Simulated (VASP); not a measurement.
# GdNi: structure and properties in VASP, part 6 of 14

Wanted: the relaxed cell of GdNi and its properties. The start is a cell from a database of measured crystal structures.

VASP 6.6.1, plane waves and PAW; the level of theory is named at each step.

Still holding for the runs below: The k-mesh is coarse for a metal. A U on the itinerant d states of such a compound is hard to justify; it moves the bands at the Fermi level and favours large moments.

So far, largest spin moment in the PAW sphere (μB): step 2 (magnetic order: ferromagnetic) 7.01; step 3 (magnetic order: antiferromagnetic within the cell) 6.95; step 4 (magnetic order: antiferromagnetic, q = (0, 0, 1/2)) 6.96.

### 6. Magnetic order: antiferromagnetic, q = (1/2, 1/2, 0)

Level of this step: PBEsol, DFT+U (Gd f 7 eV, Ni d 3 eV), spin-polarised from an antiferromagnetic start; plane waves and PAW (Gd, Ni) (VASP).

Next, a pattern with opposite moments, which needs a doubled cell; q is given in the reciprocal vectors of the primitive cell.

The input, INCAR:

```
SYSTEM = GdNi
PREC = Accurate
ENCUT = 450
EDIFF = 1E-06
NELM = 150
ISMEAR = 1
SIGMA = 0.2
LREAL = .FALSE.
ALGO = Normal
GGA = PS
NBANDS = 73
ISPIN = 2
MAGMOM = 7 -7 7 -7 1 -1 1 -1
LDAU = .TRUE.
LDAUTYPE = 2
LDAUL = 3 2
LDAUU = 7 3
LDAUJ = 0 0
LDAUPRINT = 1
LASPH = .TRUE.
LMAXMIX = 6
AMIX = 0.2
BMIX = 1E-04
AMIX_MAG = 0.8
BMIX_MAG = 1E-04
LORBIT = 11
LWAVE = .FALSE.
LCHARG = .FALSE.
KPAR = 8
ISIF = 2
```

The input, POSCAR:

```
GdNi
1.0
    3.7780000000    -10.3650000000      0.0000000000
    3.7780000000      0.0000000000      0.0000000000
    0.0000000000      0.0000000000      4.2210000000
Gd Ni
4 4
Direct
    0.3600000000      0.1400000000      0.2500000000
    0.8600000000      0.1400000000      0.2500000000
    0.6400000000      0.8600000000      0.7500000000
    0.1400000000      0.8600000000      0.7500000000
    0.0720000000      0.4280000000      0.2500000000
    0.5720000000      0.4280000000      0.2500000000
    0.9280000000      0.5720000000      0.7500000000
    0.4280000000      0.5720000000      0.7500000000
```

The input, KPOINTS:

```
Automatic mesh
0
Gamma
6 6 5
0 0 0
```

PAW data sets: Gd and Ni (PBE family, release 64).

Launch:

```
> mpirun -np 8 vasp_std
```

What it wrote:

```text
[... set-up lines as in an earlier step ...]
 entering main loop
       N       E                     dE             d eps       ncg     rms          rms(c)
DAV:   1     0.131394829617E+04    0.13139E+04   -0.27005E+04 20732   0.666E+03
DAV:   2     0.453012182777E+03   -0.86094E+03   -0.75822E+03 23224   0.123E+03
DAV:   3     0.619867376927E+02   -0.39103E+03   -0.35999E+03 18573   0.406E+02
DAV:   4    -0.199044459066E+02   -0.81891E+02   -0.79203E+02 22303   0.188E+02
DAV:   5    -0.359335637581E+02   -0.16029E+02   -0.15660E+02 27923   0.102E+02    0.408E+02
DAV:   6    -0.605899925269E+02   -0.24656E+02   -0.30986E+01 24394   0.215E+02    0.328E+02
DAV:   7    -0.650910532281E+02   -0.45011E+01   -0.35086E+01 27821   0.856E+01    0.184E+02
DAV:   8    -0.831549812019E+02   -0.18064E+02   -0.12185E+02 25865   0.119E+02    0.516E+01
DAV:   9    -0.625088094225E+02    0.20646E+02   -0.52656E+01 25261   0.327E+02    0.135E+02
DAV:  10    -0.653622363008E+02   -0.28534E+01   -0.29676E+01 26150   0.426E+01    0.101E+02
DAV:  11    -0.663143827030E+02   -0.95215E+00   -0.86793E+00 26664   0.216E+01    0.155E+02
DAV:  12    -0.662270859997E+02    0.87297E-01   -0.31475E+00 25792   0.141E+01    0.244E+02
DAV:  13    -0.663474170864E+02   -0.12033E+00   -0.99455E-01 25640   0.756E+00    0.260E+02
DAV:  14    -0.663233765203E+02    0.24041E-01   -0.12206E+00 23968   0.109E+01    0.218E+02
DAV:  15    -0.663951321560E+02   -0.71756E-01   -0.37633E-01 26192   0.520E+00    0.256E+02
DAV:  16    -0.664587443491E+02   -0.63612E-01   -0.57492E-01 20263   0.852E+00    0.302E+02
DAV:  17    -0.666198142781E+02   -0.16107E+00   -0.41193E-01 26328   0.559E+00    0.300E+02
DAV:  18    -0.665853448674E+02    0.34469E-01   -0.13003E-01 24703   0.400E+00    0.236E+02
DAV:  19    -0.664621174861E+02    0.12323E+00   -0.12467E-01 23496   0.502E+00    0.183E+02
DAV:  20    -0.663636234335E+02    0.98494E-01   -0.12459E-01 25608   0.431E+00    0.117E+02
DAV:  21    -0.663060493852E+02    0.57574E-01   -0.76999E-02 24207   0.248E+00    0.736E+01
DAV:  22    -0.662826675686E+02    0.23382E-01   -0.59317E-02 25768   0.197E+00    0.384E+01
DAV:  23    -0.662800377623E+02    0.26298E-02   -0.19944E-02 27262   0.984E-01    0.239E+01
DAV:  24    -0.662772628714E+02    0.27749E-02   -0.59513E-03 23150   0.706E-01    0.140E+01
DAV:  25    -0.662760383075E+02    0.12246E-02   -0.56485E-03 26811   0.775E-01    0.596E+00
DAV:  26    -0.662758407194E+02    0.19759E-03   -0.30276E-03 27281   0.432E-01    0.168E+00
DAV:  27    -0.662759260039E+02   -0.85284E-04   -0.13734E-03 27001   0.275E-01    0.287E-01
DAV:  28    -0.662759683504E+02   -0.42346E-04   -0.46514E-04 24910   0.185E-01    0.305E-01
DAV:  29    -0.662759979492E+02   -0.29599E-04   -0.29997E-04 27227   0.129E-01    0.364E-01
DAV:  30    -0.662760141104E+02   -0.16161E-04   -0.12868E-04 23763   0.974E-02    0.824E-02
DAV:  31    -0.662760173140E+02   -0.32036E-05   -0.80195E-05 25072   0.755E-02    0.327E-01
DAV:  32    -0.662760203947E+02   -0.30807E-05   -0.42810E-05 23608   0.607E-02    0.114E-01
DAV:  33    -0.662760215744E+02   -0.11797E-05   -0.22463E-05 21304   0.435E-02    0.210E-02
DAV:  34    -0.662760226596E+02   -0.10853E-05   -0.10228E-05 17704   0.331E-02    0.279E-02
DAV:  35    -0.662760230786E+02   -0.41895E-06   -0.42324E-06 13432   0.297E-02
   1 F= -.66276023E+02 E0= -.66269912E+02  d E =-.183328E-01  mag=     0.0000
```

Elapsed: 6 min, on 8 MPI ranks of Intel Xeon 6975P-C (Granite Rapids), shared host; peak memory 6.2 GiB; 38 min of CPU time.

From OUTCAR (step 6):

```text
   k-points           NKPTS =     48   k-points in BZ     NKDIM =     48   number of bands    NBANDS=     73

   ENCUT  =  450.0 eV  33.07 Ry    5.75 a.u.  19.08  6.53  7.30*2*pi/ulx,y,z

   NELECT =     112.0000    total number of electrons

atom =   1  type =  1  l = 3

 onsite density matrix

spin component  1

  0.9905 -0.0000  0.0002 -0.0000 -0.0000  0.0000 -0.0000
 -0.0000  0.9907 -0.0000  0.0000 -0.0000  0.0000 -0.0000
  0.0002 -0.0000  0.9905  0.0000 -0.0000 -0.0000  0.0000
 -0.0000  0.0000  0.0000  0.9909  0.0000 -0.0002 -0.0000
 -0.0000 -0.0000 -0.0000  0.0000  0.9903 -0.0000 -0.0001
  0.0000  0.0000 -0.0000 -0.0002 -0.0000  0.9906 -0.0000
 -0.0000 -0.0000  0.0000 -0.0000 -0.0001 -0.0000  0.9905

spin component  2

  0.0023  0.0000  0.0005  0.0000 -0.0000 -0.0000  0.0000
  0.0000  0.0026  0.0000 -0.0000 -0.0000 -0.0000  0.0000
  0.0005  0.0000  0.0020  0.0000  0.0000 -0.0000 -0.0000
  0.0000 -0.0000  0.0000  0.0023 -0.0000 -0.0003 -0.0000
 -0.0000 -0.0000  0.0000 -0.0000  0.0029  0.0000  0.0006
 -0.0000 -0.0000 -0.0000 -0.0003  0.0000  0.0034 -0.0000
  0.0000  0.0000 -0.0000 -0.0000  0.0006 -0.0000  0.0027

 occupancies and eigenvectors

  o =  0.0016  v =  0.0000  0.0000  0.0000  0.0000  0.0000  0.0000  0.0000 -0.6156  0.0000  0.7881  0.0000 -0.0000 -0.0000  0.0000      0.0000  0.0000  0.0000  0.0000  0.0000  0.0000  0.0000  0.0000  0.0000  0.0000  0.0000  0.0000  0.0000  0.0000
  o =  0.0022  v =  0.0000  0.0000  0.0000  0.0000  0.0000  0.0000  0.0000  0.0000  0.0000 -0.0000  0.0000 -0.6479  0.0000  0.7617      0.0000  0.0000  0.0000  0.0000  0.0000  0.0000  0.0000  0.0000  0.0000  0.0000  0.0000  0.0000  0.0000  0.0000
  o =  0.0022  v =  0.0000  0.0000  0.0000  0.0000  0.0000  0.0000  0.0000  0.0000  0.0000 -0.0000  0.9648  0.0000  0.2631 -0.0000      0.0000  0.0000  0.0000  0.0000  0.0000  0.0000  0.0000  0.0000  0.0000  0.0000  0.0000  0.0000  0.0000  0.0000
  o =  0.0026  v =  0.0000  0.0000  0.0000  0.0000  0.0000  0.0000  0.0000  0.0000  1.0000 -0.0000 -0.0000  0.0000 -0.0000 -0.0000      0.0000  0.0000  0.0000  0.0000  0.0000  0.0000  0.0000  0.0000  0.0000  0.0000  0.0000  0.0000  0.0000  0.0000
  o =  0.0027  v =  0.0000  0.0000  0.0000  0.0000  0.0000  0.0000  0.0000 -0.7881 -0.0000 -0.6156 -0.0000  0.0000  0.0000 -0.0000      0.0000  0.0000  0.0000  0.0000  0.0000  0.0000  0.0000  0.0000  0.0000  0.0000  0.0000  0.0000  0.0000  0.0000
  o =  0.0034  v =  0.0000  0.0000  0.0000  0.0000  0.0000  0.0000  0.0000  0.0000  0.0000  0.0000  0.0000  0.7617 -0.0000  0.6479      0.0000  0.0000  0.0000  0.0000  0.0000  0.0000  0.0000  0.0000  0.0000  0.0000  0.0000  0.0000  0.0000  0.0000
  o =  0.0034  v =  0.0000  0.0000  0.0000  0.0000  0.0000  0.0000  0.0000  0.0000  0.0000  0.0000 -0.2631  0.0000  0.9648  0.0000      0.0000  0.0000  0.0000  0.0000  0.0000  0.0000  0.0000  0.0000  0.0000  0.0000  0.0000  0.0000  0.0000  0.0000
  o =  0.9903  v =  0.0000 -0.0000 -0.0000  0.0000 -0.9128  0.0000 -0.4085  0.0000  0.0000  0.0000  0.0000  0.0000  0.0000  0.0000      0.0000  0.0000  0.0000  0.0000  0.0000  0.0000  0.0000  0.0000  0.0000  0.0000  0.0000  0.0000  0.0000  0.0000
  o =  0.9903  v =  0.6392  0.0000 -0.7691  0.0000  0.0000 -0.0000  0.0000  0.0000  0.0000  0.0000  0.0000  0.0000  0.0000  0.0000      0.0000  0.0000  0.0000  0.0000  0.0000  0.0000  0.0000  0.0000  0.0000  0.0000  0.0000  0.0000  0.0000  0.0000
  o =  0.9905  v =  0.0000  0.0000 -0.0000 -0.4764 -0.0000 -0.8792  0.0000  0.0000  0.0000  0.0000  0.0000  0.0000  0.0000  0.0000      0.0000  0.0000  0.0000  0.0000  0.0000  0.0000  0.0000  0.0000  0.0000  0.0000  0.0000  0.0000  0.0000  0.0000
  o =  0.9906  v =  0.0000 -0.0000 -0.0000 -0.0000  0.4085 -0.0000 -0.9128  0.0000  0.0000  0.0000  0.0000  0.0000  0.0000  0.0000      0.0000  0.0000  0.0000  0.0000  0.0000  0.0000  0.0000  0.0000  0.0000  0.0000  0.0000  0.0000  0.0000  0.0000
[...]
o =  0.8157  v =  0.0000 -0.0000  0.7038 -0.0000 -0.7104  0.0000  0.0000  0.0000  0.0000  0.0000      0.0000  0.0000  0.0000  0.0000  0.0000  0.0000  0.0000  0.0000  0.0000  0.0000
  o =  0.8400  v =  0.0000  0.0000  0.0000  0.0000  0.0000  0.0000 -1.0000 -0.0000 -0.0000 -0.0000      0.0000  0.0000  0.0000  0.0000  0.0000  0.0000  0.0000  0.0000  0.0000  0.0000
  o =  0.8483  v =  0.0000  0.0000  0.0000  0.0000  0.0000  0.0000  0.0000 -0.7009  0.0000  0.7133      0.0000  0.0000  0.0000  0.0000  0.0000  0.0000  0.0000  0.0000  0.0000  0.0000
  o =  0.8622  v =  1.0000  0.0000  0.0000  0.0000  0.0000  0.0000  0.0000  0.0000  0.0000  0.0000      0.0000  0.0000  0.0000  0.0000  0.0000  0.0000  0.0000  0.0000  0.0000  0.0000
  o =  0.8678  v =  0.0000  0.0000 -0.7104 -0.0000 -0.7038  0.0000  0.0000  0.0000  0.0000  0.0000      0.0000  0.0000  0.0000  0.0000  0.0000  0.0000  0.0000  0.0000  0.0000  0.0000
  o =  0.8715  v =  0.0000 -0.0000  0.0000 -1.0000  0.0000  0.0000  0.0000  0.0000  0.0000  0.0000      0.0000  0.0000  0.0000  0.0000  0.0000  0.0000  0.0000  0.0000  0.0000  0.0000
  o =  0.8741  v =  0.0000  0.0000  0.0000  0.0000  0.0000  0.0000  0.0000 -0.7133  0.0000 -0.7009      0.0000  0.0000  0.0000  0.0000  0.0000  0.0000  0.0000  0.0000  0.0000  0.0000
  o =  0.8795  v =  0.0000  0.0000  0.0000  0.0000  0.0000  1.0000  0.0000  0.0000  0.0000  0.0000      0.0000  0.0000  0.0000  0.0000  0.0000  0.0000  0.0000  0.0000  0.0000  0.0000
  o =  0.8929  v =  0.0000  0.0000  0.0000  0.0000  0.0000  0.0000 -0.0000  0.0000  1.0000  0.0000      0.0000  0.0000  0.0000  0.0000  0.0000  0.0000  0.0000  0.0000  0.0000  0.0000

 E-fermi :   4.6416

 spin component 1
 k-point     1 :       0.0000    0.0000    0.0000
  band No.  band energies     occupation
    ...
     50       3.1000      1.00000
     51       3.2107      1.00000
     52       3.2532      1.00000
     53       3.3376      1.00000
     54       3.4979      1.00000
     55       5.0906     -0.00335
     56       5.5117     -0.00000
     57       5.5295     -0.00000
     58       5.5886     -0.00000
     59       5.8573     -0.00000
    ...

 k-point     2 :       0.1667    0.0000    0.0000
  band No.  band energies     occupation
    ...
     50       3.0961      1.00000
     51       3.2190      1.00000
     52       3.2552      1.00000
     53       3.3324      1.00000
     54       3.4960      1.00000
     55       5.1063     -0.00246
     56       5.4727     -0.00000
     57       5.5298     -0.00000
     58       5.6045     -0.00000
     59       5.8409     -0.00000
    ...

  Total       -4.5824862     -4.9447750     -5.2278856      0.0000000      0.0000000      0.0000000
  in kB      -44.4186274    -47.9303398    -50.6745672      0.0000000      0.0000000      0.0000000
  external PRESSURE =     -47.6745115 kB  Pullay stress =       0.0000000 kB

 POSITION                                       TOTAL-FORCE (eV/Angst)
 -----------------------------------------------------------------------------------
      1.88900     -3.73140      1.05525        -0.000000     -0.324295     -0.000000
      3.77800     -8.91390      1.05525        -0.000000     -0.324295     -0.000000
      5.66700     -6.63360      3.16575         0.000000      0.324295     -0.000000
      3.77800     -1.45110      3.16575         0.000000      0.324295      0.000000
      1.88900     -0.74628      1.05525         0.000000      0.077451      0.000000
      3.77800     -5.92878      1.05525         0.000000      0.077451     -0.000000
      5.66700     -9.61872      3.16575        -0.000000     -0.077451      0.000000
      3.77800     -4.43622      3.16575        -0.000000     -0.077451      0.000000
 -----------------------------------------------------------------------------------
    total drift:                                0.000000      0.000000     -0.000000

  FREE ENERGIE OF THE ION-ELECTRON SYSTEM (eV)
  ---------------------------------------------------
  free  energy   TOTEN  =       -66.2760230786 eV

  energy  without entropy=      -66.2576903180  energy(sigma->0) =      -66.26991216

 magnetization (x)
# of ion       s       p       d       f       tot
--------------------------------------------------
    1        0.005  -0.067   0.120   6.911   6.969
    2       -0.005   0.067  -0.120  -6.911  -6.969
    3        0.005  -0.067   0.120   6.911   6.969
    4       -0.005   0.067  -0.120  -6.911  -6.969
    5        0.011  -0.032   0.116   0.000   0.094
    6       -0.011   0.032  -0.116   0.000  -0.094
    7        0.011  -0.032   0.116   0.000   0.094
    8       -0.011   0.032  -0.116   0.000  -0.094
--------------------------------------------------
tot          0.000  -0.000   0.000   0.000  -0.000

[... 2 parts as in an earlier step ...]

[... 13 further parts left out ...]
```

Numbers from this step:

| Item | Value |
| --- | --- |
| SCF cycles | 35 |
| irreducible k-points | 48 |
| symmetry operations | 8 |
| free energy (TOTEN) | -66.2760 eV |
| energy at zero smearing | -66.2699 eV |
| Fermi energy | 4.642 eV |
| pressure | -4.767 GPa |

Spin moment in the PAW sphere by atom:

```
atom  spin moment in the PAW sphere (μB)
 Gd1                                6.97
 Gd2                               -6.97
 Gd3                                6.97
 Gd4                               -6.97
 Ni5                                0.09
 Ni6                               -0.09
 Ni7                                0.09
 Ni8                               -0.09
```

Force by atom:

```
atom  x (eV/Å)  y (eV/Å)  z (eV/Å)   size
 Gd1     0.000    -0.324     0.000  0.324
 Gd2     0.000    -0.324     0.000  0.324
 Gd3     0.000     0.324     0.000  0.324
 Gd4     0.000     0.324     0.000  0.324
 Ni5     0.000     0.077     0.000  0.077
 Ni6     0.000     0.077     0.000  0.077
 Ni7     0.000    -0.077     0.000  0.077
 Ni8     0.000    -0.077     0.000  0.077
```

The energy lies +10.9 meV an atom from the first pattern. The run ends antiferromagnetic with a largest moment of 6.97 μB, and the mesh shows no gap.

### 7. The orders side by side

This step: collinear orders at PBEsol, DFT+U (Gd f 7 eV, Ni d 3 eV); plane waves and PAW (VASP 6.6.1).

Derived from the runs above.

Patterns, by row:

```
                                 start  atoms  energy less that of the first (meV/atom)  largest site moment (μB)          end state
                         ferromagnetic      4                                         0                      7.01      ferromagnetic
     antiferromagnetic within the cell      4                                      15.1                      6.95  antiferromagnetic
    antiferromagnetic, q = (0, 0, 1/2)      8                                       7.3                      6.96  antiferromagnetic
antiferromagnetic, q = (1/2, 1/2, 1/2)      8                                       7.5                      6.96  antiferromagnetic
  antiferromagnetic, q = (1/2, 1/2, 0)      8                                      10.9                      6.97  antiferromagnetic
```

The session goes on in the lowest magnetic state found: ferromagnetic. The next one lies 7.3 meV an atom higher.

(Part 6 of 14 ends here.)

[Lines on the potential files, build, host, timing and source positions are cut from VASP's logs without a mark.]

[Logs are printed without paths, hosts, clocks, repeated set-up lines and the standing remarks that a program may print on its own settings, such as how far it seeks lower states.]

[Hosts, paths, dates, database ids (printed as entryN), source tags and the programs' standing remarks are cut or masked in the printed files.]

[A measured line is paired with the nearest computed mode of its activity, which favours agreement.]

[In band tables of VASP the shares of atoms and orbitals are scaled to a sum of 1 inside the atoms' spheres.]
